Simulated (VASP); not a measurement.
# HfTaN3 (P1) in VASP: relaxation of cell and atoms with PBE

Aim: the relaxation of cell and atoms of HfTaN3 with PBE.

All numbers are computed with VASP 6.6.1; they aren't measurements. Logs are shortened: lines on timing, memory, paths and dates and some standing lists are left out, and cuts for length are marked.

### Step 1. Starting point

The typed cell holds 10 atoms: a = 5.750 Å, b = 5.850 Å, c = 5.857 Å, α = 55.37°, β = 56.29°, γ = 55.42°.

The cell was built by a generator and needn't be a form met in nature.

### Step 2. Relaxation of cell and atoms, PBE

INCAR

```
ALGO     = Fast           # electronic algorithm
EDIFF    = 1E-5           # SCF threshold, eV
EDIFFG   = -0.03          # ionic threshold
ENCUT    = 520            # plane-wave cutoff, eV
GGA      = PE             # functional
IBRION   = 2              # ionic algorithm
ISIF     = 3              # what is computed and relaxed
ISMEAR   = 0              # smearing method
ISYM     = 0            
KPAR     = 2            
LASPH    = T              # aspherical terms in the spheres
LCHARG   = F              # write CHGCAR
LREAL    = Auto         
LWAVE    = F              # write WAVECAR
NELM     = 80             # most SCF steps
NSW      = 110            # ionic steps
PREC     = Normal         # precision mode
SIGMA    = 0.05           # smearing width, eV
```

KPOINTS

```
k-points
0
Gamma
  4 4 4
```

POSCAR

```
HfTaN3
1.0
    2.6438375500      1.5690338300      4.8594207000
   -2.7502254600      1.5478966100      4.9251445600
   -0.0714993200     -3.1853650200      4.9141796200
Hf Ta N
2 2 6
Direct
    0.3569642100      0.3317414100      0.4052751300
    0.5980572000      0.6861938200      0.6157130600
    0.1586336600      0.1354370900      0.1472180800
    0.8537098300      0.8717053300      0.8448389600
    0.4140283600      0.0841088900      0.7352921400
    0.0490073300      0.7733070200      0.4355047400
    0.7830608800      0.4481858700      0.0044668500
    0.5656551600      0.9488873100      0.2208805100
    0.9913596300      0.2016273200      0.5635250600
    0.2158900700      0.5620736000      0.9363252200
```

Potentials or basis: VASP PAW PBE potentials, release 64 (Hf_pv, Ta_pv, N).

Run with:

```console
$ cat potpaw_PBE.64/Hf_pv/POTCAR potpaw_PBE.64/Ta_pv/POTCAR potpaw_PBE.64/N/POTCAR > POTCAR
$ mpirun -np 2 vasp_std > vasp.out
```

OUTCAR:

```text
EDIFF = 1E-5
   EDIFFG = -0.03
   ENCUT = 520
   GGA = PE
   IBRION = 2
   ISIF = 3
   ISMEAR = 0
   ISYM = 0
   LASPH = T
   LREAL = Auto
   NELM = 80
   NSW = 110
   PREC = Normal

 ion  position               nearest neighbor table
   1  0.357  0.332  0.405-   5 1.71   9 2.17   6 2.20   7 2.38   8 2.43  10 2.65   2 2.89   3 3.21
                             2 3.39   3 3.44   2 3.59   3 3.62   3 3.67   4 3.69
   2  0.598  0.686  0.616-   8 1.96  10 2.14   5 2.29   7 2.38   6 2.44   9 2.49   1 2.89   4 3.29
                             4 3.36   1 3.39   4 3.55   3 3.58   1 3.59   4 3.69
   3  0.159  0.135  0.147-   6 2.00   5 2.11   7 2.12   8 2.13  10 2.20   9 2.25   4 3.12   4 3.18
                             1 3.21   4 3.31   1 3.44   2 3.58   1 3.62   1 3.67
   4  0.854  0.872  0.845-   9 1.93  10 1.94   8 2.01   6 2.28   7 2.29   5 2.38   3 3.12   3 3.18
                             2 3.29   3 3.31   2 3.36   2 3.55   1 3.69   2 3.69
   5  0.414  0.084  0.735-   1 1.71   3 2.11   2 2.29   4 2.38
   6  0.049  0.773  0.436-   3 2.00   1 2.20   4 2.28   2 2.44
   7  0.783  0.448  0.004-   3 2.12   4 2.29   2 2.38   1 2.38
   8  0.566  0.949  0.221-   2 1.96   4 2.01   3 2.13   1 2.43
   9  0.991  0.202  0.564-   4 1.93   1 2.17   3 2.25   2 2.49
  10  0.216  0.562  0.936-   4 1.94   2 2.14   3 2.20   1 2.65

IMPORTANT INFORMATION: All symmetrisations will be switched off!
NOSYMM: (Re-)initialisation of all symmetry stuff for point group C_1.

----------------------------------------------------------------------------------------

                                     Primitive cell

  volume of cell :     125.3500

  direct lattice vectors                    reciprocal lattice vectors
     2.643837550  1.569033830  4.859420700     0.185839826  0.105009619  0.070770996
    -2.750225460  1.547896610  4.925144560    -0.184998323  0.106419914  0.066289603
    -0.071499320 -3.185365020  4.914179620     0.001642103 -0.210496859  0.067072859

  length of vectors
     5.750279445  5.849510487  5.856690516     0.224882180  0.223481295  0.220930742

  position of ions in fractional coordinates (direct lattice)
     0.356964210  0.331741410  0.405275130
     0.598057200  0.686193820  0.615713060
     0.158633660  0.135437090  0.147218080
     0.853709830  0.871705330  0.844838960
     0.414028360  0.084108890  0.735292140
     0.049007330  0.773307020  0.435504740
     0.783060880  0.448185870  0.004466850
     0.565655160  0.948887310  0.220880510
     0.991359630  0.201627320  0.563525060
     0.215890070  0.562073600  0.936325220

  ion indices of the primitive-cell ions
   primitive index   ion index
                 1           1
                 2           2
                 3           3
                 4           4
                 5           5
                 6           6
                 7           7
                 8           8
                 9           9
                10          10

[... 101 lines left out ...]
   LRPA    =     F    only Hartree local field effects (RPA)
 conjugate gradient relaxation of ions
 non-spin polarized calculation
 RMM-DIIS sequential band-by-band and
 Gauss-broadening in eV      SIGMA  =   0.05
  energy-cutoff  :      520.00
  volume of cell :      125.35
 maximum number of plane-waves:      3388
   NGX = 21   NGY = 21   NGZ = 21

--------------------------------------- Ionic step        1  -------------------------------------------

 number of electron      71.9999994 magnetization

 Free energy of the ion-electron system (eV)
  ---------------------------------------------------
  ext. energy  EPLUGINS =         0.00000000
  ---------------------------------------------------
  free energy    TOTEN  =      -103.07190962 eV

  energy without entropy =     -103.07190962  energy(sigma->0) =     -103.07190962

------------------------ aborting loop because EDIFF is reached ----------------------------------------

  FORCE on cell =-STRESS in cart. coord.  units (eV):
  Direction    XX          YY          ZZ          XY          YZ          ZX
  --------------------------------------------------------------------------------------
  -------------------------------------------------------------------------------------
  Total        0.7164692      9.5518770      1.9803529     -8.6845047     -5.1600960      3.9964011
  in kB        9.1576436    122.0885422     25.3121351   -111.0021117    -65.9544298     51.0805137
  external PRESSURE =      52.1861070 kB  Pullay stress =       0.0000000 kB
[... 113 lines left out ...]
  FREE ENERGIE OF THE ION-ELECTRON SYSTEM (eV)
  ---------------------------------------------------
  free  energy   TOTEN  =      -104.5024712160 eV

  energy  without entropy=     -104.5024712160  energy(sigma->0) =     -104.50247122

[... ionic steps 4 to 22 ...]

--------------------------------------- Ionic step       23  -------------------------------------------

 number of electron      72.0000001 magnetization

------------------------ aborting loop because EDIFF is reached ----------------------------------------
[... 83 lines left out ...]
--------------------------------------- Ionic step       25  -------------------------------------------

 number of electron      72.0000001 magnetization

 Free energy of the ion-electron system (eV)
  ---------------------------------------------------
  ext. energy  EPLUGINS =         0.00000000
  ---------------------------------------------------
  free energy    TOTEN  =      -106.41867240 eV

  energy without entropy =     -106.41867240  energy(sigma->0) =     -106.41867240

 E-fermi :   4.5954     XC(G=0): -11.7896

 val. band max:        4.3749467090   @ k =   0.0000   0.0000   0.5000
 cond. band min:       6.1922681765   @ k =   0.0000  -0.2500   0.2500
 fundamental gap:      1.8173214675
 Fermi energy:         4.5953590690

 k-point     1 :       0.0000    0.0000    0.0000
  band No.  band energies     occupation
      1     -29.9681      2.00000
      2     -29.9674      2.00000
      3     -29.8567      2.00000
      4     -29.8084      2.00000
      5     -29.7480      2.00000
      6     -29.7469      2.00000
[... 1093 lines left out ...]
     42       8.6839      0.00000
     43       8.9051      0.00000

 [... further k-points ...]

------------------------ aborting loop because EDIFF is reached ----------------------------------------

  FORCE on cell =-STRESS in cart. coord.  units (eV):
  Direction    XX          YY          ZZ          XY          YZ          ZX
  --------------------------------------------------------------------------------------
  -------------------------------------------------------------------------------------
  Total       -0.0245570      0.0398127      0.0200924      0.0217676      0.0541251     -0.0453207
  in kB       -0.3226635      0.5231134      0.2640016      0.2860131      0.7111693     -0.5954852
  external PRESSURE =       0.1548172 kB  Pullay stress =       0.0000000 kB
[... 25 lines left out ...]
  FREE ENERGIE OF THE ION-ELECTRON SYSTEM (eV)
  ---------------------------------------------------
  free  energy   TOTEN  =      -106.4186724013 eV

  energy  without entropy=     -106.4186724013  energy(sigma->0) =     -106.41867240

 reached required accuracy - stopping structural energy minimisation
```

OSZICAR:

```text
N       E                     dE             d eps       ncg     rms          rms(c)
DAV:   1     0.555288339588E+03    0.55529E+03   -0.40326E+04  3144   0.168E+03
DAV:   2    -0.863088546716E+02   -0.64160E+03   -0.62693E+03  3876   0.447E+02
DAV:   3    -0.125941742150E+03   -0.39633E+02   -0.39433E+02  3626   0.103E+02
[... 230 lines left out ...]
  24 F= -.10641864E+03 E0= -.10641864E+03  d E =-.430055E-03
       N       E                     dE             d eps       ncg     rms          rms(c)
DAV:   1    -0.106418634212E+03    0.49346E-05   -0.21401E-02  3402   0.822E-01    0.952E-02
RMM:   2    -0.106418666282E+03   -0.32070E-04   -0.57072E-04  3501   0.149E-01    0.482E-02
RMM:   3    -0.106418669875E+03   -0.35928E-05   -0.13369E-04  3218   0.657E-02    0.192E-02
RMM:   4    -0.106418672401E+03   -0.25263E-05   -0.28751E-05  2087   0.257E-02
  25 F= -.10641867E+03 E0= -.10641867E+03  d E =-.461495E-03
```

CONTCAR:

```text
HfTaN3
   1.00000000000000
     2.6941020529064961    1.5518528050369433    4.8572872667329232
    -2.6917491080446245    1.5525225191551553    4.8565539996235945
     0.0032279804260949   -3.1086186342556594    4.8589249488952211
  Hf              Ta              N
     2     2     6
Direct
     0.3548023670079090    0.3614669927359100    0.3483263598908404
     0.6415421385306711    0.6477847692926113    0.6338256735969965
     0.1406010474388160    0.1470568784723872    0.1330557928658277
     0.8561133053611690    0.8622017008458603    0.8486228399476063
     0.4375577232143318    0.0492669115814983    0.7593509802885233
     0.0444375746389580    0.7726250301042319    0.4297249336451880
     0.7672242120222289    0.4426172965875332    0.0359424574291744
     0.5601035277669131    0.9590143326163070    0.2224944616526126
     0.9537085211405232    0.2357718118204818    0.5521300686297372
     0.2302759128784824    0.5654619359431844    0.9455661820534920

  0.00000000E+00  0.00000000E+00  0.00000000E+00
  0.00000000E+00  0.00000000E+00  0.00000000E+00
  0.00000000E+00  0.00000000E+00  0.00000000E+00
  0.00000000E+00  0.00000000E+00  0.00000000E+00
  0.00000000E+00  0.00000000E+00  0.00000000E+00
  0.00000000E+00  0.00000000E+00  0.00000000E+00
  0.00000000E+00  0.00000000E+00  0.00000000E+00
  0.00000000E+00  0.00000000E+00  0.00000000E+00
  0.00000000E+00  0.00000000E+00  0.00000000E+00
  0.00000000E+00  0.00000000E+00  0.00000000E+00
```

Wall time 19 min (2 MPI ranks of Intel Xeon Platinum 8488C (Sapphire Rapids), shared host); peak memory 0.27 GiB.

Results:

| Property | Result |
| --- | --- |
| Free energy | -106.4187 eV |
| Relaxed volume | 12.19 Å³/atom |
| Relaxed cell | a = 5.767 Å, b = 5.766 Å, c = 5.768 Å, α = 55.66°, β = 55.62°, γ = 55.68° |
| Space group after relaxing (to 0.05 Å) | R-3 (No. 148) |
| Energy gained by relaxing | 334.7 meV/atom |
| Ionic steps | 25 |
| Pressure after relaxing | 0.0 GPa |
| Largest force after relaxing | 0.030 eV/Å |
| Band gap on the k mesh | 1.82 eV, indirect (least direct gap 1.95 eV) |

Forces in eV/Å, atoms in the order of the input:
```
Hf   0.021  0.016  0.009
Hf  -0.007 -0.002 -0.013
Ta  -0.014  0.026  0.004
Ta   0.017 -0.022  0.007
N    0.001 -0.006  0.008
N   -0.015 -0.003 -0.017
N    0.013 -0.006  0.011
N    0.013  0.014 -0.007
N   -0.008 -0.008  0.004
N   -0.020 -0.008 -0.007
```

Step by step:
```csv
step,energy change (eV),largest force (eV/Å),pressure (GPa),volume (Å³)
1,0.0000,13.4237,5.22,125.35
2,-0.8638,3.3476,-6.84,132.49
3,-1.4306,2.7139,-8.78,131.35
4,-1.7779,2.3245,-9.76,130.52
5,-2.4440,1.9173,-9.45,127.97
6,-2.4406,1.9521,-8.38,127.49
7,-2.4512,1.8873,-9.05,127.76
8,-2.9277,1.2179,12.36,117.09
9,-3.0267,1.2504,5.12,120.02
10,-3.2385,0.8016,-1.28,122.47
11,-3.2421,0.7575,-0.65,122.18
12,-3.3017,0.4079,0.13,121.91
13,-3.3043,0.4695,0.36,121.85
14,-3.3287,0.2510,-0.30,122.15
15,-3.3308,0.2546,-0.48,122.26
16,-3.3396,0.1845,0.42,121.80
17,-3.3396,0.1751,0.42,121.80
18,-3.3438,0.1128,-0.28,122.11
19,-3.3439,0.1170,-0.39,122.15
20,-3.3454,0.0772,0.28,121.82
21,-3.3455,0.0621,0.25,121.86
22,-3.3463,0.0552,-0.06,121.99
23,-3.3463,0.0546,-0.08,122.00
24,-3.3467,0.0312,-0.02,121.95
25,-3.3468,0.0297,0.02,121.94
```

Final structure:
```yaml
crystal:
  lattice:
    - [2.69410, 1.55185, 4.85729]
    - [-2.69175, 1.55252, 4.85655]
    - [0.00323, -3.10862, 4.85892]
  atoms:
    - { symbol: Hf, position: [0.35480, 0.36147, 0.34833] }
    - { symbol: Hf, position: [0.64154, 0.64778, 0.63383] }
    - { symbol: Ta, position: [0.14060, 0.14706, 0.13306] }
    - { symbol: Ta, position: [0.85611, 0.86220, 0.84862] }
    - { symbol: N, position: [0.43756, 0.04927, 0.75935] }
    - { symbol: N, position: [0.04444, 0.77262, 0.42973] }
    - { symbol: N, position: [0.76722, 0.44262, 0.03594] }
    - { symbol: N, position: [0.56010, 0.95901, 0.22249] }
    - { symbol: N, position: [0.95371, 0.23577, 0.55213] }
    - { symbol: N, position: [0.23028, 0.56546, 0.94557] }
```

Caveat: spin-orbit coupling is left out, which moves the levels of the heavy elements.
